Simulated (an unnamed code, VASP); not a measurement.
**Cross-check of Ni8F (F/Ni(111)) between VASP and the unnamed code**

One calculation is typed for both programs; each brings its own data sets. How far apart do they land? Of the first pair: The structure shown is the start of the unnamed-code relaxation below; VASP solves that cell, so the two are compared at the walk's first step.

Program: the unnamed code. Level of theory: plane waves, with VASP 6.6.1 beside it; PBE. Results are calculated unless marked as measured.

## Step 1: Set-up

The cell holds 18 atoms: 16 Ni and 2 F. Cell: a = 4.978 Å, b = 4.978 Å, c = 25.251 Å, α = 90.0°, β = 90.0°, γ = 60.0°. Vacuum lies along c.

## Step 2: unnamed code: relaxation, PBE

The unnamed code runs on its default PAW (the set named soft_2) files.

The two programs are compared at the cell with which this relaxation starts, whose forces are those of its first step.

The input, input.yaml:

```yaml
crystal:
  lattice:
    - [4.9780317395, 0.0, 0.0]
    - [2.4890158698, 4.3111019473, 0.0]
    - [0.0, 0.0, 25.2506310946]
  atoms:
    - { symbol: Ni, position: [0.0, 0.0, 0.3564267351], spin: 0.7 }
    - { symbol: Ni, position: [0.1666666667, 0.1666666667, 0.4369107808], spin: 0.72 }
    - { symbol: Ni, position: [0.3333333333, 0.3333333333, 0.517127165], spin: 0.72 }
    - { symbol: Ni, position: [0.0, 0.0, 0.5965382084], spin: 0.7 }
    - { symbol: Ni, position: [0.0, 0.5, 0.3564267351], spin: 0.7 }
    - { symbol: Ni, position: [0.1666666667, 0.6666666667, 0.4369107808], spin: 0.72 }
    - { symbol: Ni, position: [0.3333333333, 0.8333333333, 0.517127165], spin: 0.72 }
    - { symbol: Ni, position: [0.0, 0.5, 0.5965382084], spin: 0.7 }
    - { symbol: Ni, position: [0.5, 0.0, 0.3564267351], spin: 0.7 }
    - { symbol: Ni, position: [0.6666666667, 0.1666666667, 0.4369107808], spin: 0.72 }
    - { symbol: Ni, position: [0.8333333333, 0.3333333333, 0.517127165], spin: 0.72 }
    - { symbol: Ni, position: [0.5, 0.0, 0.5965382084], spin: 0.7 }
    - { symbol: Ni, position: [0.5, 0.5, 0.3564267351], spin: 0.7 }
    - { symbol: Ni, position: [0.6666666667, 0.6666666667, 0.4369107808], spin: 0.72 }
    - { symbol: Ni, position: [0.8333333333, 0.8333333333, 0.517127165], spin: 0.72 }
    - { symbol: Ni, position: [0.5, 0.5, 0.5965382084], spin: 0.7 }
    - { symbol: F, position: [0.1666666667, 0.1666666667, 0.6435732649] }
    - { symbol: F, position: [0.6666666667, 0.1666666667, 0.6435732649] }
magnetization:
  spin_polarized: true
kpoints:
  mp_grid: { grid: [6, 6, 1] }
hamiltonian:
  xc: pbe
scf:
  occupations: { method: fermi_dirac, width: 0.1 }
  convergence: { dr2_threshold: 1.0e-08 }
efield:
  axis: 3
  dipole_correction: true
  ramp_position: 0.97
  ramp_width: 0.06
relax:
  f_tol: 0.02
  max_steps: 60
  constraints: [{ sites: [0, 1, 4, 5, 8, 9, 12, 13] }]
output:
  dos: { projected: true, e_range: [-8, 4] }
  write_potential: true
  write_density: true
  volumetric_format: npy
  elf: true
```

Launch:

```
dft run input.yaml --threads 4 --pin off --max-ram 16384MiB --backend cpu --events-out ev --progress --plain --runs-dir out
```

Numbers of over 12 decimals in the logs are rounded to 6 here.

Output:

```text
Engine: dft, aarch64-unknown-linux-gnu
Pseudopotentials: kind: paw
Pseudopotential: Ni, paw, valence charge 18, recommended cutoff 420 eV (normal), Ni.paw
Pseudopotential: F, paw, valence charge 7, recommended cutoff 420 eV (normal), F.paw
Functional definition: PBE
  parameter kappa = 0.804
  parameter beta = 0.066725
  exchange = pbe_x(kappa = kappa, mu = beta*pi^2/3)
  correlation = pbe_c(beta = beta)
Crystal: 18 atoms, lattice volume = 541.899 Å³
Basis set: ecut = 420 eV, 10567 PW (Γ), exchange–correlation on 72×72×360 points (8 copies of the dense FFT grid, shifted against one another)
Bands: 189, of which v1, the nominal top of the filled ones, is band 151 counted from 1 (150 counted from 0)
Symmetry: 4 space group operations
k-points: 13 of 36 (time reversal used)
Non-local potential: Ni, projectors of the file, l = 0: 3, l = 1: 2, l = 2: 3, l = 3: 1
Non-local potential: F, projectors of the file, l = 0: 2, l = 1: 2, l = 2: 1
PAW form: soft (Blöchl's): semilocal exchange-correlation on the pseudo side does not see the compensation charge
PAW one-centre angular grid: Ni, 590 points (default); XC on 64 Gauss nodes
PAW one-centre angular grid: F, 110 points (default); XC on 64 Gauss nodes
Initial density: superposition of atomic densities (neutral atoms: chi_scale 0, normalization atom)
Starting moments: Σ|m| = 11.36 μB on 16 of 18 sites
Initial wavefunctions: pseudopotential atomic-orbital guess
Functional: x = pbe(κ = 0.804, μ = 0.219515), c = pbe(β = 0.066725)
SCF iter   1: F=—  HF=-95030.869845 eV  |F-HF|=—  |Δ(HF+E_count)|=         —  Δρ=3.44e-2 (↑1.62e-2 ↓3.44e-2)  dr2=1.49e1  dr2_m=1.44e0  M=12.330 μB ∫|m|=12.967 μB  β_m=1.00  ethr=3.10e-3  p=-0.000 e·Å  D=-5.87e-7 V/Å  ΔV_dip=0.00 eV  dr2_dipole=4.04e-1  V_vac-E_F(+/−)=7.16/7.16 eV  ⟨swp⟩=8.8  Hψ=23904  notcnv=0  defer=355
Mixer restart at iter 1: flushing history
efield: sawtooth ramp at fractional position 0.9700 (set: `efield.ramp_position`, or a place that a band, a saddle search or an elastic batch's reference lends), width 0.0600; the density the first Hamiltonian is built on has a dipole p = -0.000 e·Å; the dipole correction subtracts the counter field D = -5.87e-7 V/Å, which shifts the + side's vacuum level by +0.00 eV against the − side's; the planar-averaged density in the ramp window peaks in size at 5.7e-6 e/Å³
preconditioner: auto → LDOS  [metal: Δε(μ)=0.007 eV  Ē_g=8.376 eV  σ=0.100 eV  W_gap=0.02  n_scr=120 (ndim 8)  ℏωp=21.0 eV  f_vac=0.611  D(μ)=31.26/eV (n_scr^D=330)]
spin=Collinear: LDOS preconditioning applied to the charge; magnetization (m = ρ↑ − ρ↓) channel mixes plain (no charge-response kernel on spin).
SCF iter   2: F=—  HF=-95032.984378 eV  |F-HF|=—  |Δ(HF+E_count)|=    2.11e0  Δρ=1.50e-2 (↑1.50e-2 ↓1.43e-2)  dr2=3.22e0  dr2_m=3.92e-2  M=12.192 μB ∫|m|=13.364 μB  β_m=0.33  ethr=3.10e-3  p=0.052 e·Å  D=1.75e-2 V/Å  ΔV_dip=-0.44 eV  dr2_dipole=5.29e-2  V_vac-E_F(+/−)=5.95/6.40 eV  ⟨swp⟩=2.1  Hψ=8213  notcnv=0  defer=476
density mixer auto → msr1: a metal under ldos (density of states about μ 3.61 of a free-electron gas's, 120 screened modes)
SCF iter   3: F=—  HF=-95038.975583 eV  |F-HF|=—  |Δ(HF+E_count)|=    5.99e0  Δρ=8.15e-3 (↑7.37e-3 ↓8.15e-3)  dr2=7.97e-1  dr2_m=3.42e-2  M=12.210 μB ∫|m|=13.501 μB  β_m=0.48  ethr=1.07e-3  p=0.065 e·Å  D=2.17e-2 V/Å  ΔV_dip=-0.55 eV  dr2_dipole=1.84e-3  V_vac-E_F(+/−)=5.41/5.95 eV  ⟨swp⟩=2.9  Hψ=8158  notcnv=0  defer=496
SCF iter   4: F=—  HF=-95044.957823 eV  |F-HF|=—  |Δ(HF+E_count)|=    5.98e0  Δρ=6.32e-3 (↑5.08e-3 ↓6.32e-3)  dr2=5.41e-1  dr2_m=1.11e-2  M=11.938 μB ∫|m|=13.510 μB  β_m=0.74  ethr=2.64e-4  p=0.052 e·Å  D=1.73e-2 V/Å  ΔV_dip=-0.44 eV  dr2_dipole=5.34e-2  V_vac-E_F(+/−)=5.02/5.45 eV  ⟨swp⟩=2.2  Hψ=8034  notcnv=0  defer=496
SCF iter   5: F=—  HF=-95046.364718 eV  |F-HF|=—  |Δ(HF+E_count)|=    1.41e0  Δρ=4.12e-3 (↑2.43e-3 ↓4.12e-3)  dr2=1.24e-1  dr2_m=1.09e-2  M=11.674 μB ∫|m|=13.335 μB  β_m=0.71  ethr=1.79e-4  p=0.004 e·Å  D=1.37e-3 V/Å  ΔV_dip=-0.03 eV  dr2_dipole=2.67e-3  V_vac-E_F(+/−)=5.10/5.13 eV  ⟨swp⟩=2.2  Hψ=9416  notcnv=0  defer=520
SCF iter   6: F=—  HF=-95046.376344 eV  |F-HF|=—  |Δ(HF+E_count)|=         —  Δρ=3.69e-3 (↑1.98e-3 ↓3.69e-3)  dr2=7.32e-2  dr2_m=2.04e-2  M=11.415 μB ∫|m|=13.040 μB  β_m=0.71  ethr=4.12e-5  p=-0.008 e·Å  D=-2.61e-3 V/Å  ΔV_dip=0.07 eV  dr2_dipole=4.29e-3  V_vac-E_F(+/−)=5.25/5.18 eV  ⟨swp⟩=2.9  Hψ=10333  notcnv=0  defer=520
SCF iter   7: F=—  HF=-95046.377483 eV  |F-HF|=—  |Δ(HF+E_count)|=   1.14e-3  Δρ=1.71e-3 (↑1.20e-3 ↓1.71e-3)  dr2=2.64e-2  dr2_m=3.38e-3  M=11.394 μB ∫|m|=13.017 μB  β_m=0.70  ethr=2.42e-5  p=-0.018 e·Å  D=-6.02e-3 V/Å  ΔV_dip=0.15 eV  dr2_dipole=1.36e-3  V_vac-E_F(+/−)=5.24/5.08 eV  ⟨swp⟩=2.1  Hψ=7911  notcnv=0  defer=520
[...]
k-point 1 ↑: bands = [... 147 lower, 1.6236, 1.6354, 1.6538, 1.6841, 1.7044, 1.7595, 1.7900, 1.7989, ... 34 higher]
  k-point 2 ↑: bands = [... 147 lower, 1.5454, 1.5729, 1.6106, 1.6514, 1.6654, 1.6732, 1.6890, 1.7353, ... 34 higher]
  k-point 12 ↓: bands = [... 147 lower, 2.3164, 2.4051, 2.4215, 2.4678, 2.4984, 2.5538, 2.5626, 2.6186, ... 34 higher]
--- Relaxed structure (5 steps of the walk, 5 accepted, 0 SCFs on fresh bases) ---
  F+E_penalty+E_count = -95047.16538625 eV   max|allowed force component| = 1.754e-2 eV/Å
  atoms:
    - { symbol: Ni, position: [-4.240435163588616e-18, 0.0, 0.3564267351] }
    - { symbol: Ni, position: [0.166667, 0.166667, 0.436911] }
    - { symbol: Ni, position: [0.333951, 0.332098, 0.516115] }
    - { symbol: Ni, position: [0.00740006, -0.014800, 0.598397] }
    - { symbol: Ni, position: [0.0, 0.500000, 0.3564267351] }
    - { symbol: Ni, position: [0.166667, 0.666667, 0.436911] }
    - { symbol: Ni, position: [0.333534, 0.832933, 0.518691] }
    - { symbol: Ni, position: [-0.000547297, 0.501095, 0.595713] }
    - { symbol: Ni, position: [0.500000, 0.0, 0.3564267351] }
    - { symbol: Ni, position: [0.66666666665, 0.1666666667, 0.436911] }
    - { symbol: Ni, position: [0.833951, 0.332098, 0.516115] }
    - { symbol: Ni, position: [0.507400, -0.014800, 0.598397] }
    - { symbol: Ni, position: [0.5, 0.500000, 0.3564267351] }
    - { symbol: Ni, position: [0.666667, 0.666667, 0.436911] }
    - { symbol: Ni, position: [0.833534, 0.832933, 0.518691] }
    - { symbol: Ni, position: [0.499453, 0.501095, 0.595713] }
    - { symbol: F, position: [0.153099, 0.193802, 0.652600] }
    - { symbol: F, position: [0.653099, 0.193802, 0.652600] }
```

The job ended after 15 min (4 threads of Arm Neoverse V1, shared host; peak memory 3.8 GiB).

Reading the cycles: dr2 is the Hartree energy of the density residual (eV), the measure of convergence; HF is the Harris–Foulkes estimate of the energy, which meets the free energy F at convergence.

[end of part 1 of 3]

[Lines on the potential files, build, host, timing and source positions are cut from VASP's logs without a mark.]

[Logs are printed without paths, hosts, clocks, repeated set-up lines and the standing remarks that a program may print on its own settings, such as how far it seeks lower states.]

[Hosts, paths, dates, database ids (printed as entryN), source tags and the programs' standing remarks are cut or masked in the printed files.]

[VASP runs that did not converge can be left out without a line of their own.]
